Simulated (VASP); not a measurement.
Input:

```xyz
1
Lattice="0.0000 1.7816 1.7816 1.7816 0.0000 1.7816 1.7816 1.7816 0.0000" Properties=species:S:1:pos:R:3 pbc="T T T"
Cu     0.0000     0.0000     0.0000
```

These are PBEsol GGA, VASP's PBE PAW potentials (set 64) (plane waves; VASP) values and carry that method's errors. Run with 480 eV cut-off, 22×22×22 Γ-centred mesh, first-order Methfessel-Paxton smearing of 0.10 eV, potentials Cu.

Stress in GPa, positive for a compressed cell; the cube axes lie along x, y and z, and the ions stay on their sites.

```tsv
strain	σxx	σyy	σzz
none	0.42	0.42	0.42
εzz = +0.5 %	-0.30	-0.30	-0.62
εzz = -0.5 %	1.18	1.18	1.48
εzz = +1.0 %	-0.99	-0.99	-1.63
εzz = -1.0 %	1.98	1.98	2.56
εzz = +1.5 %	-1.67	-1.67	-2.60
εzz = -1.5 %	2.80	2.80	3.70
εzz = +2.0 %	-2.33	-2.33	-3.55
εzz = -2.0 %	3.61	3.61	4.90
```

Fit C11 and C12 to these rows, and predict the stress for εzz = -3.0 %.

Least squares on Δσ_i = −C11 ε_i − C12 (ε_j + ε_k) over all components shown gives C11 = 211 GPa and C12 = 149 GPa, and so σxx, σyy, σzz = 4.88, 4.88, 6.74 GPa. The run gave 5.31, 5.31, 7.41 GPa; the difference holds the non-linear terms and numerical noise.

Left out are shears, moved atoms, failed runs and, from the fit, strains over 2.0 %.

The compound is Cu in the fcc structure.
